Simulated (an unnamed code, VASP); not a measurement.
# Ca5Mg5Si32Sn2O78 (glassy 73SiO2-11CaO-11MgO-5SnO2 (mol %)) in two plane-wave programs, part 2 of 2

Wanted: the spread between two codes on one cell, functional and k mesh. Of the first pair: The structure shown is the start of the unnamed-code relaxation below; VASP solves that cell, so the two are compared at the walk's first step.

VASP 6.6.1 and the unnamed code.

So far. Step 3 (VASP: single point, LDA, start cell, pair 1): The run ends at a pressure of -1.47 GPa, with forces up to 6.1 eV/Å.

## (6) VASP: single point, LDA, relaxed cell, pair 2

Level of this step: LDA; plane waves and PAW (Si, Ca_sv, Mg, Sn_d, O) (VASP).

The same cell, functional (in two slightly different forms), mesh and smearing now go to VASP, with its own data sets.

Input file INCAR:

```
SYSTEM = Ca5Mg5Si32Sn2O78
PREC = Accurate
ENCUT = 600
EDIFF = 1E-06
NELM = 120
ISMEAR = 0
SIGMA = 0.025
LREAL = Auto
ALGO = Normal
GGA = CA
NBANDS = 432
LORBIT = 11
LWAVE = .FALSE.
LCHARG = .FALSE.
ISIF = 2
LASPH = .TRUE.
GGA_COMPAT = .FALSE.
EFERMI = MIDGAP
NCORE = 4
```

Input file POSCAR:

```
Ca5Mg5Si32Sn2O78
1.0
   11.9159790000     -0.1132830000      0.0020700000
   -0.1132830000     11.5058970000      0.0259950000
    0.0020700000      0.0259950000     11.3984550000
Si Ca Mg Sn O
32 5 5 2 78
Direct
    0.3227100000      0.5147400000      0.6061200000
    0.0457800000      0.6838100000      0.4627100000
    0.4735400000      0.9571500000      0.7191600000
    0.2150100000      0.3875900000      0.9197900000
    0.7933600000      0.3325400000      0.3859100000
    0.2984000000      0.5432500000      0.1914700000
    0.3991700000      0.2143800000      0.2879100000
    0.8095600000      0.3317200000      0.1037300000
    0.9318700000      0.6345600000      0.8794200000
    0.5168300000      0.0328400000      0.9729900000
    0.6294100000      0.4773500000      0.9832500000
    0.8741000000      0.1037800000      0.7103200000
    0.6899800000      0.7132500000      0.9884200000
    0.4337800000      0.2884300000      0.0322700000
    0.6364200000      0.0967200000      0.5851700000
    0.6010400000      0.0388900000      0.3239500000
    0.0944100000      0.4396200000      0.5671200000
    0.1122800000      0.3954500000      0.1723800000
    0.4484200000      0.8213500000      0.3349800000
    0.1339500000      0.1539400000      0.2737100000
    0.4382400000      0.5759700000      0.3989900000
    0.3389300000      0.6038600000      0.9488100000
    0.9480700000      0.1200500000      0.4608500000
    0.7868400000      0.7311700000      0.2250400000
    0.7395800000      0.0738900000      0.0964300000
    0.3586800000      0.8351000000      0.0833300000
    0.2327600000      0.0448000000      0.6472000000
    0.6664200000      0.5317000000      0.7128200000
    0.1371200000      0.9190200000      0.1859300000
    0.4635000000      0.6824900000      0.7459800000
[... 86 atom lines left out ...]
    0.2224200000      0.1773100000      0.6063300000
    0.8773100000      0.9690200000      0.7454600000
    0.3939200000      0.3958700000      0.6090900000
    0.1432600000      0.0305400000      0.7522500000
    0.6476600000      0.0260300000      0.0037800000
    0.0307500000      0.6429700000      0.9778800000
```

Input file KPOINTS:

```
Automatic mesh
0
Gamma
1 1 1
0 0 0
```

The projector-augmented-wave data sets are Si, Ca_sv, Mg, Sn_d and O (LDA family, release 64).

Run with:

```bash
mpirun -np 16 vasp_gam
```

What it wrote:

```text
[... set-up lines as in an earlier step ...]
 entering main loop
       N       E                     dE             d eps       ncg     rms          rms(c)
DAV:   1     0.889652864762E+04    0.88965E+04   -0.40863E+05   864   0.186E+03
DAV:   2    -0.433373081899E+02   -0.89399E+04   -0.84483E+04  1032   0.476E+02
DAV:   3    -0.108507342333E+04   -0.10417E+04   -0.10269E+04   968   0.186E+02
DAV:   4    -0.113511617435E+04   -0.50043E+02   -0.49602E+02  1080   0.430E+01
[...]
DAV:  18    -0.100347497990E+04    0.76377E-06   -0.22086E-05  1360   0.844E-03    0.173E-02
DAV:  19    -0.100347497800E+04    0.18993E-05   -0.53097E-06   976   0.515E-03    0.108E-02
DAV:  20    -0.100347497750E+04    0.49904E-06   -0.39224E-06   928   0.495E-03
   1 F= -.10034750E+04 E0= -.10034750E+04  d E =0.000000E+00
```

Parts of OUTCAR (step 6):

```text
  Total        2.9266892      3.1160132      2.8847103      0.4845989     -0.0485275     -0.2047672
  in kB        3.0007782      3.1948949      2.9577366      0.4968665     -0.0497559     -0.2099509
  external PRESSURE =       3.0511365 kB  Pullay stress =       0.0000000 kB

 POSITION                                       TOTAL-FORCE (eV/Angst)
 -----------------------------------------------------------------------------------
      3.78835      5.90174      6.92288        -0.038548      0.030299      0.070274
      0.46901      7.87469      5.29205         0.001773     -0.025521      0.076262
      5.53575     10.97792      8.22317        -0.014028     -0.030717      0.001061
      2.52005      4.45912     10.49471        -0.013882     -0.017574     -0.043119
[...]
4.29906      0.01646      7.52576        -0.020250      0.018273     -0.020695
     10.53658     11.33372      5.14465        -0.007907     -0.013987      0.005872
      5.35138      9.40344      8.48972        -0.028149      0.011895      0.005210
     10.26776      0.24283      0.66571         0.043572     -0.019070     -0.000599
      5.26529     10.57278      0.36552         0.020798     -0.006308      0.005276
      6.27383      4.36899     11.39103         0.000287      0.000770     -0.002138
      7.73047      4.77395      7.21928         0.011882     -0.061719     -0.026736
      1.96003      8.47313      5.53659         0.028355     -0.031462      0.024562
      6.50410     10.37571      3.81755         0.019236     -0.001957      0.002170
[...]
-----------------------------------------------------------------------------------
    total drift:                                0.001100      0.003294     -0.046619

  FREE ENERGIE OF THE ION-ELECTRON SYSTEM (eV)
  ---------------------------------------------------
  free  energy   TOTEN  =     -1003.4749775014 eV

  energy  without entropy=    -1003.4749775014  energy(sigma->0) =    -1003.47497750

[... 1 part as in an earlier step ...]

[... 2 further parts left out ...]
[key lines of the parts left out:]
E-fermi :   3.8472
```

The run ends at a pressure of 0.31 GPa, with forces up to 0.15 eV/Å.

## (7) Comparison

What differs besides the data sets and the points named for the pairs above, as far as they apply: the data sets hold 724 valence electrons in the unnamed code (on its default PAW (the set named soft_2) files) and 684 in VASP; the cutoff is 420 eV in the unnamed code and 600 eV in VASP (PREC = Accurate, projectors in real space). Total energies have different zeros and are not compared.

Compared:

```
              quantity  unnamed  VASP  difference
        pressure (GPa)    0.02   0.31       -0.28
gap on the k mesh (eV)   3.870  3.873      -0.003
```

Forces on 7 of the 122 atoms, those with the largest forces and the largest differences (eV/Å; atoms numbered as in POSCAR):

```
atom         unnamed x, y, z            VASP x, y, z
 O47    0.005, 0.009, -0.004    0.120, 0.039, -0.028
 O88   -0.008, 0.000, -0.009  -0.016, -0.106, -0.082
 O95     0.000, 0.003, 0.004     0.050, 0.105, 0.069
O104  -0.006, -0.003, -0.002   -0.078, 0.083, -0.083
O109   -0.003, -0.002, 0.000   0.041, -0.071, -0.120
O112   -0.002, -0.010, 0.004  -0.081, -0.071, -0.078
O120    -0.001, 0.004, 0.003    -0.070, 0.043, 0.118
```

The forces differ by 36 meV/Å r.m.s., where the r.m.s. force is 0.006 eV/Å in the unnamed code and 0.038 eV/Å in VASP: the atoms lie near their places of rest in the unnamed code, so a percentage would say little (all taken over all components). A gap on the mesh is an upper bound, since the band edges may lie between its points.

## (8) Summary of results

```
r.m.s. force difference (single point, LDA, start cell, pair 1)   : 3.5 % of the r.m.s. force
r.m.s. force difference (single point, LDA, relaxed cell, pair 2) : 36 meV/Å
```

The r.m.s. force difference is 36 meV/Å (single point, LDA, relaxed cell, pair 2), beyond the 12 meV/Å picked in this series as the mark of a large difference. The data sets hold unlike numbers of valence electrons (724 in the unnamed code and 684 in VASP), so part of the differences may come from the potentials. What causes the difference of the single point, LDA, start cell, pair 1 pair stays open here. What causes the difference of the single point, LDA, relaxed cell, pair 2 pair stays open here. How closely two codes agree says nothing of how well the functional describes the real material.

[Lines on the potential files, build, host, timing and source positions are cut from VASP's logs without a mark.]

[Logs are printed without paths, hosts, clocks, repeated set-up lines and the standing remarks that a program may print on its own settings, such as how far it seeks lower states.]

[Hosts, paths, dates, database ids (printed as entryN), source tags and the programs' standing remarks are cut or masked in the printed files.]

[VASP runs that did not converge can be left out without a line of their own.]
